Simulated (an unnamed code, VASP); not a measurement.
**Sn5Ge19H12 (germanene hexagonal flake, H-capped, Sn on Ge sites): VASP beside the unnamed code**

Aim: how closely do two programs agree when they are given the same cell, functional and k mesh? The cell is taken from a series of runs on this material, whose earlier steps may have relaxed, scaled, displaced or heated it; both programs get it as it stands.

Calculated with the unnamed code; plane waves, with VASP 6.6.1 beside it; PBE.

### 1. The starting structure

The cell holds 36 atoms: 19 Ge, 5 Sn and 12 H. Cell: a = 26.571 Å, b = 26.634 Å, c = 12.680 Å, α = 90.0°, β = 90.0°, γ = 90.0°. It derives from Ge (germanene). Germanene (a = 4.03 A), rectangular cell with x along the armchair direction; hexagon of inner radius 7.5 A, edges capped with H, 5 of 24 Ge replaced by Sn at random; (so at first; earlier steps may have moved the atoms), displaced by a Gaussian of 0.02 A. Vacuum lies along a, b and c.

### 2. VASP: single point, PBE

A single point takes one fixed geometry, so differences don't come from the geometry; what else differs is listed under the comparison.

Lines of VASP's logs that name or quote its potential files are left out.

INCAR reads:

```
SYSTEM = Sn5Ge19H12
PREC = Accurate
ENCUT = 410
EDIFF = 1E-06
NELM = 120
ISMEAR = 0
SIGMA = 0.05
LREAL = Auto
ALGO = Normal
GGA = PE
NBANDS = 204
LORBIT = 11
LWAVE = .FALSE.
LCHARG = .FALSE.
ISIF = 2
LASPH = .TRUE.
GGA_COMPAT = .FALSE.
EFERMI = MIDGAP
```

POSCAR reads:

```
Sn5Ge19H12
1.0
   26.5707400000      0.0000000000      0.0000000000
    0.0000000000     26.6336300000      0.0000000000
    0.0000000000      0.0000000000     12.6800000000
Ge Sn H
19 5 12
Direct
    0.4557400000      0.2729900000      0.4724900000
    0.4127300000      0.3488100000      0.5273000000
    0.4569500000      0.4252500000      0.4736300000
    0.2815800000      0.5753200000      0.5268000000
    0.3249300000      0.5001100000      0.4740400000
    0.4117300000      0.5001000000      0.5261000000
    0.4565300000      0.5764900000      0.4721100000
    0.3260900000      0.6528700000      0.4719000000
    0.4122200000      0.6524600000      0.5263400000
    0.5435900000      0.2725700000      0.5240400000
    0.5872500000      0.3486100000      0.4749200000
    0.6753900000      0.3502700000      0.5250800000
    0.7182000000      0.4238100000      0.4710400000
    0.5441500000      0.5741900000      0.5261000000
    0.5882300000      0.5005400000      0.4734600000
    0.6755200000      0.4990200000      0.5261200000
    0.7189100000      0.5755700000      0.4724800000
    0.5858300000      0.6506500000      0.4749100000
    0.6741300000      0.6516900000      0.5241400000
    0.2811600000      0.4236900000      0.5286600000
    0.3240800000      0.3483400000      0.4735400000
    0.4564900000      0.7273000000      0.4726100000
    0.5438000000      0.4239700000      0.5274700000
    0.5423400000      0.7248900000      0.5273800000
    0.4288800000      0.2249700000      0.5074200000
    0.2262000000      0.4241700000      0.4956500000
    0.2977300000      0.3009400000      0.5077800000
    0.2257900000      0.5736900000      0.4917500000
    0.2961800000      0.6995400000      0.5064300000
    0.4277900000      0.7750500000      0.5096000000
    0.5707300000      0.2256700000      0.4899600000
    0.7030700000      0.3004300000      0.4928800000
    0.7744700000      0.4254000000      0.5075800000
    0.7750900000      0.5749900000      0.5090600000
    0.5708600000      0.7738300000      0.4940500000
    0.7035700000      0.6996800000      0.4951300000
```

KPOINTS reads:

```
Automatic mesh
0
Gamma
1 1 1
0 0 0
```

Potentials, in the order of the species: Ge_d, Sn_d and H (PBE family, release 64).

The run is started by

```
> mpirun -np 4 vasp_gam
```

Numbers of over 12 decimals in the logs are rounded to 6 here.

Log:

```text
[banner, memory and clock lines left out]
running    4 mpi-ranks, on    1 nodes
[...]
LDA part: xc-table for (Slater+PW92), standard interpolation
 POSCAR, INCAR and KPOINTS ok, starting setup
[...]
entering main loop
       N       E                     dE             d eps       ncg     rms          rms(c)
DAV:   1     0.236951366625E+04    0.23695E+04   -0.15080E+05   544   0.122E+03
DAV:   2     0.184722561345E+03   -0.21848E+04   -0.21526E+04   592   0.287E+02
DAV:   3    -0.114925267026E+03   -0.29965E+03   -0.29811E+03   568   0.129E+02
DAV:   4    -0.130198202650E+03   -0.15273E+02   -0.15088E+02   448   0.351E+01
[...]
DAV:  29    -0.124669330927E+03   -0.19428E-05    0.26930E-08   256   0.250E-03    0.137E-04
DAV:  30    -0.124669332222E+03   -0.12951E-05    0.42868E-08   264   0.148E-03    0.110E-04
DAV:  31    -0.124669332494E+03   -0.27168E-06    0.82009E-08   256   0.139E-03
   1 F= -.12466933E+03 E0= -.12466933E+03  d E =-.158037E-47
```

Parts of OUTCAR (step 2):

```text
  Total       32.6310579     31.0406356      2.9650020     -2.1736122      1.3195954      0.5392863
  in kB        5.8262413      5.5422731      0.5293980     -0.3880962      0.2356124      0.0962890
  external PRESSURE =       3.9659708 kB  Pullay stress =       0.0000000 kB

 POSITION                                       TOTAL-FORCE (eV/Angst)
 -----------------------------------------------------------------------------------
     12.10935      7.27071      5.99117         0.845392      0.613907      0.073512
     10.96654      9.29008      6.68616         1.398224     -0.061055      0.130041
     12.14150     11.32595      6.00563        -2.074950     -0.276136     -0.429315
      7.48179     15.32286      6.67982         0.738239      0.775598     -0.228182
      8.63363     13.31974      6.01083         0.423738      1.250148     -0.324638
     10.93997     13.31948      6.67095         0.225154      0.218288     -0.020992
     12.13034     15.35402      5.98635        -0.252529     -0.139724      0.059985
      8.66445     17.38830      5.98369        -0.466296     -1.242744      0.106679
     10.95299     17.37738      6.67399        -0.818138     -1.510752      0.425768
     14.44359      7.25953      6.64483        -0.935788      0.794479      0.057519
     15.60367      9.28475      6.02199         1.082789     -1.800715     -0.464026
     17.94561      9.32896      6.65801        -0.042134     -0.075211     -0.101754
     19.08311     11.28760      5.97279        -0.013315     -0.099341      0.016762
     14.45847     15.29276      6.67095        -0.105906      0.313861      0.126026
[...]
-----------------------------------------------------------------------------------
    total drift:                                0.001793     -0.006851     -0.000693

  FREE ENERGIE OF THE ION-ELECTRON SYSTEM (eV)
  ---------------------------------------------------
  free  energy   TOTEN  =      -124.6693324937 eV

  energy  without entropy=     -124.6693324937  energy(sigma->0) =     -124.66933249

[... 3 further parts left out ...]
[key lines of the parts left out:]
E-fermi :  -3.7730
```

### 3. The unnamed code: single point, PBE

The unnamed code runs on its default PAW (the set named soft_2) files.

The same cell, functional, mesh and smearing now go to the unnamed code, which takes its cutoff from its data sets.

input.yaml reads:

```yaml
crystal:
  lattice:
    - [26.57074, 0.0, 0.0]
    - [0.0, 26.63363, 0.0]
    - [0.0, 0.0, 12.68]
  atoms:
    - { symbol: Ge, position: [0.45574, 0.27299, 0.47249] }
    - { symbol: Sn, position: [0.28116, 0.42369, 0.52866] }
    - { symbol: Sn, position: [0.32408, 0.34834, 0.47354] }
    - { symbol: Ge, position: [0.41273, 0.34881, 0.5273] }
    - { symbol: Ge, position: [0.45695, 0.42525, 0.47363] }
    - { symbol: Ge, position: [0.28158, 0.57532, 0.5268] }
    - { symbol: Ge, position: [0.32493, 0.50011, 0.47404] }
    - { symbol: Ge, position: [0.41173, 0.5001, 0.5261] }
    - { symbol: Ge, position: [0.45653, 0.57649, 0.47211] }
    - { symbol: Ge, position: [0.32609, 0.65287, 0.4719] }
    - { symbol: Ge, position: [0.41222, 0.65246, 0.52634] }
    - { symbol: Sn, position: [0.45649, 0.7273, 0.47261] }
    - { symbol: Ge, position: [0.54359, 0.27257, 0.52404] }
    - { symbol: Sn, position: [0.5438, 0.42397, 0.52747] }
    - { symbol: Ge, position: [0.58725, 0.34861, 0.47492] }
    - { symbol: Ge, position: [0.67539, 0.35027, 0.52508] }
    - { symbol: Ge, position: [0.7182, 0.42381, 0.47104] }
    - { symbol: Ge, position: [0.54415, 0.57419, 0.5261] }
    - { symbol: Ge, position: [0.58823, 0.50054, 0.47346] }
    - { symbol: Ge, position: [0.67552, 0.49902, 0.52612] }
    - { symbol: Ge, position: [0.71891, 0.57557, 0.47248] }
    - { symbol: Sn, position: [0.54234, 0.72489, 0.52738] }
    - { symbol: Ge, position: [0.58583, 0.65065, 0.47491] }
    - { symbol: Ge, position: [0.67413, 0.65169, 0.52414] }
    - { symbol: H, position: [0.42888, 0.22497, 0.50742] }
    - { symbol: H, position: [0.2262, 0.42417, 0.49565] }
    - { symbol: H, position: [0.29773, 0.30094, 0.50778] }
    - { symbol: H, position: [0.22579, 0.57369, 0.49175] }
    - { symbol: H, position: [0.29618, 0.69954, 0.50643] }
    - { symbol: H, position: [0.42779, 0.77505, 0.5096] }
    - { symbol: H, position: [0.57073, 0.22567, 0.48996] }
    - { symbol: H, position: [0.70307, 0.30043, 0.49288] }
    - { symbol: H, position: [0.77447, 0.4254, 0.50758] }
    - { symbol: H, position: [0.77509, 0.57499, 0.50906] }
    - { symbol: H, position: [0.57086, 0.77383, 0.49405] }
    - { symbol: H, position: [0.70357, 0.69968, 0.49513] }
kpoints:
  mp_grid: { grid: [1, 1, 1] }
hamiltonian:
  xc: pbe
scf:
  occupations: { method: gaussian, width: 0.05 }
output:
  forces: true
  populations: true
  dos:
    method: { smearing: { sigma: 0.1 } }
    de: 0.1
    projected:
      site_lists:
        Ge: [Ge]
        H: [H]
        Sn: [Sn]
        sheet: [0, 1, 2, 3, 4, 5, 6, 7, 8, 9, 10, 11, 12, 13, 14, 15, 16, 17, 18, 19, 20, 21, 22, 23]
        hydrogen: [24, 25, 26, 27, 28, 29, 30, 31, 32, 33, 34, 35]
  eigenvalues: true
```

The run is started by

```
> dft run input.yaml --threads 32 --pin off --max-ram 143360MiB --backend cuda --events-out ev --progress --plain --runs-dir out
```

Log:

```text
Engine: dft, aarch64-unknown-linux-gnu
Pseudopotentials: kind: paw
Pseudopotential: Ge, paw, valence charge 14, recommended cutoff 420 eV (normal), Ge.paw
Pseudopotential: Sn, paw, valence charge 14, recommended cutoff 420 eV (normal), Sn.paw
Pseudopotential: H, paw, valence charge 1, recommended cutoff 420 eV (normal), H.paw
Functional definition: PBE
  parameter kappa = 0.804
  parameter beta = 0.066725
  exchange = pbe_x(kappa = kappa, mu = beta*pi^2/3)
  correlation = pbe_c(beta = beta)
device memory: the entry about to start is reckoned to put 8.4 GiB on a device that reports 182.5 GiB free
GPU FFT provider: cuFFT
GPU libraries: cuBLAS 13.8.1, cuFFT 12.4.0, cuSOLVER 12.3.2
GPU matrix products: emulated (plane waves: as basis.precision tells), large ones in fixed point in workspaces of 1.00 GiB
Crystal: 36 atoms, lattice volume = 8973.322 Å³
Basis set: ecut = 420 eV, 175495 PW (Γ), exchange–correlation on 360×360×180 points (8 copies of the dense FFT grid, shifted against one another)
Bands: 210, of which v1, the nominal top of the filled ones, is band 174 counted from 1 (173 counted from 0)
Symmetry: 1 space group operations
Space group: P1 (ITA 1), of the structure as read, at distance tolerance 2.1e-4 Å
k-points: 1
Non-local potential: Ge, projectors of the file, l = 0: 2, l = 1: 2, l = 2: 3, l = 3: 1
Non-local potential: Sn, projectors of the file, l = 0: 2, l = 1: 2, l = 2: 2, l = 3: 2
Non-local potential: H, projectors of the file, l = 0: 2, l = 1: 1
PAW form: soft (Blöchl's): semilocal exchange-correlation on the pseudo side does not see the compensation charge
PAW one-centre angular grid: Ge, 590 points (default); XC on 64 Gauss nodes
PAW one-centre angular grid: Sn, 590 points (default); XC on 64 Gauss nodes
PAW one-centre angular grid: H, 110 points (default); XC on 64 Gauss nodes
Initial density: superposition of atomic densities (neutral atoms: chi_scale 0, normalization atom), corrected by the library's trained network
Initial wavefunctions: pseudopotential atomic-orbital guess
GPU buffer pool allocated for 2916000 grid points (all kernels)
GPU transforms: local potential and band sums: pruned to the plane-wave sphere, on 180×180×90
Functional: x = pbe(κ = 0.804, μ = 0.219515), c = pbe(β = 0.066725)
SCF iter   1: F=—  HF=-111895.136871 eV  |F-HF|=—  |Δ(HF+E_count)|=         —  Δρ=7.79e-4  dr2=1.33e-1  ethr=1.77e-3  ⟨swp⟩=7.0  Hψ=861  notcnv=0  defer=13
preconditioner: auto → Resta (q_TF=auto, 1.587 Å⁻¹)  ε∞=1.3  [insulator: Δε(μ)=1.045 eV  Ē_g=7.682 eV  σ=0.050 eV  W_gap=1.00  n_scr=622 (ndim 8)  ℏωp=4.1 eV  f_vac=0.868  D(μ)=0.00/eV (n_scr^D=0)  ε∞_Penn≈1.3  vacuum switching on, ρ_ref=4.3e-3 e/Å³]
SCF iter   2: F=—  HF=-111895.150016 eV  |F-HF|=—  |Δ(HF+E_count)|=   1.31e-2  Δρ=4.01e-4  dr2=4.82e-2  ethr=3.82e-5  ⟨swp⟩=2.0  Hψ=410  notcnv=0  defer=30
SCF iter   3: F=—  HF=-111895.171070 eV  |F-HF|=—  |Δ(HF+E_count)|=   2.11e-2  Δρ=3.02e-4  dr2=1.01e-1  ethr=1.38e-5  ⟨swp⟩=2.0  Hψ=259  notcnv=0  defer=30
SCF iter   4: F=—  HF=-111895.161426 eV  |F-HF|=—  |Δ(HF+E_count)|=   9.64e-3  Δρ=1.04e-4  dr2=5.29e-3  ethr=1.38e-5  ⟨swp⟩=2.0  Hψ=220  notcnv=0  defer=30
SCF iter   5: F=—  HF=-111895.160710 eV  |F-HF|=—  |Δ(HF+E_count)|=   7.16e-4  Δρ=4.83e-5  dr2=3.46e-4  ethr=1.52e-6  ⟨swp⟩=2.0  Hψ=216  notcnv=0  defer=30
SCF iter   6: F=—  HF=-111895.161051 eV  |F-HF|=—  |Δ(HF+E_count)|=   3.41e-4  Δρ=2.37e-5  dr2=1.15e-4  ethr=9.95e-8  ⟨swp⟩=3.0  Hψ=354  notcnv=0  defer=30
SCF iter   7: F=—  HF=-111895.161090 eV  |F-HF|=—  |Δ(HF+E_count)|=   3.90e-5  Δρ=1.02e-5  dr2=2.35e-5  ethr=3.30e-8  ⟨swp⟩=2.0  Hψ=222  notcnv=0  defer=30
SCF iter   8: F=—  HF=-111895.162614 eV  |F-HF|=—  |Δ(HF+E_count)|=   1.52e-3  Δρ=5.74e-6  dr2=7.21e-6  ethr=6.75e-9  ⟨swp⟩=2.0  Hψ=236  notcnv=0  defer=30
SCF iter   9: F=—  HF=-111895.162621 eV  |F-HF|=—  |Δ(HF+E_count)|=   7.32e-6  Δρ=3.02e-6  dr2=2.09e-6  ethr=2.07e-9  ⟨swp⟩=2.0  Hψ=217  notcnv=0  defer=30
SCF iter  10: F=—  HF=-111895.162625 eV  |F-HF|=—  |Δ(HF+E_count)|=   3.81e-6  Δρ=1.37e-6  dr2=2.47e-7  ethr=6.01e-10  ⟨swp⟩=2.0  Hψ=220  notcnv=0  defer=30
SCF iter  11: F=-111895.162627 eV  HF=-111895.162627 eV  |F-HF|=6.32e-7  |Δ(HF+E_count)|=   1.77e-6  Δρ=6.70e-7  dr2=5.93e-8  ethr=2.87e-11  ⟨swp⟩=24.0  Hψ=1316  notcnv=0
SCF 1 converged in 11 iterations: F = -111895.162627 eV  dr2 = 5.93e-8
  greatest PAW one-centre occupation: 0.998 electrons in one spin orbital (limit 2), on the Ge atom at site 22 (counted from 0), in its partial waves of l = 2
SCF converged after 11 iterations
Free energy (F): -111895.162627 eV
Harris-Foulkes:  -111895.162627 eV  (|F-HF|=6.32e-7)
Internal energy: -111895.162627 eV  (E = F + TS)
E sigma→0 (E₀):  -111895.162627 eV
Fermi energy:    -3.558736 eV
--- Per-component energies (eV) ---
  E_band       = -7460.516719
  E_kinetic    = 3204.884379
  E_local      = -218464.216146  (includes V_loc(G=0)·N_el)
  E_nonlocal   = 7796.908026
  E_hartree    = 104767.271817
  E_xc         = -3439.087444
  E_vxc        = -1821.906493  (∫ρ·V_xc dr)
  E_paw        = -59055.661914  (= ΣΔE_a)
  E_vpaw       = -7710.738003  (= ΣTr[D̂ρ^β])
  E_aug_tail   = -0.009274  (compensation charges beyond the density's cutoff)
  E_ewald      = 53294.747929
  E_smearing   = -0.000000  (= −TS)
  E_closure    = 0.000000  (closes the sum)
  Σ components = -111895.162627   (vs F -111895.162627, Δ=0.00e0)
--- Forces (eV/Å), atoms counted from 1 ---
[... 36 lines of forces left out ...]
  max |Σ_I F_I| component: 3.00e-5 eV/Å
--- Band table (eV) ---
--- Löwdin populations: 36 sites ---
  site symbol       q [e]
[... 36 lines, one an atom, left out ...]
  spilling = 0.003832 (of n_electrons = 348.000000)
```

Run time: 3 s. Hardware: 1 × NVIDIA GB200 with 32 threads of Arm Neoverse V2, shared host; peak memory 2.4 GiB.

### 4. Side by side

Known differences besides the potentials themselves: the cutoff is 420 eV in the unnamed code and 410 eV in VASP (PREC = Accurate, projectors in real space). Total energies have different zeros and are not compared.

The two programs side by side:

```csv
quantity,unnamed code,VASP,difference
gap on the k mesh (eV),1.036,1.036,+0.001
```

Forces on 7 of the 36 atoms, those with the largest forces and the largest differences (eV/Å; atoms numbered as in POSCAR):

```csv
atom,"unnamed code x, y, z","VASP x, y, z"
Sn20,"1.352, 2.039, 2.251","1.265, 2.042, 2.220"
Sn21,"2.640, 0.400, -2.358","2.595, 0.314, -2.321"
Sn22,"-1.952, -0.937, -2.318","-1.988, -0.890, -2.295"
Sn24,"1.891, -0.598, 2.289","1.927, -0.557, 2.270"
H26,"-4.063, 0.160, -0.978","-3.973, 0.161, -0.950"
H27,"-2.036, -3.868, 1.128","-1.985, -3.779, 1.095"
H30,"-1.648, 2.639, 0.779","-1.617, 2.586, 0.758"
```

The forces differ by 24 meV/Å r.m.s., which is 2.2 % of the r.m.s. force of 1.099 eV/Å (both taken over all components). A gap on the mesh is an upper bound, since the band edges may lie between its points. Where the cell holds vacuum, a pressure given here is an average over it and none of the material.

### 5. Summary of results

```yaml
r_m_s_force_difference_single_point_pbe: 2.2 % of the r.m.s. force
```

**Reading.** The r.m.s. force difference is 2.2 % of the r.m.s. force (single point, PBE), within the 3 % picked in this series as the mark of a large difference. Such differences can come from data sets, numerical settings and the points named under the comparisons, not from the functional's error against experiment.

[Lines on the potential files, build, host, timing and source positions are cut from VASP's logs without a mark.]

[Logs are printed without paths, hosts, clocks, repeated set-up lines and the standing remarks that a program may print on its own settings, such as how far it seeks lower states.]

[Hosts, paths, dates, database ids (printed as entryN), source tags and the programs' standing remarks are cut or masked in the printed files.]

[VASP runs that did not converge can be left out without a line of their own.]
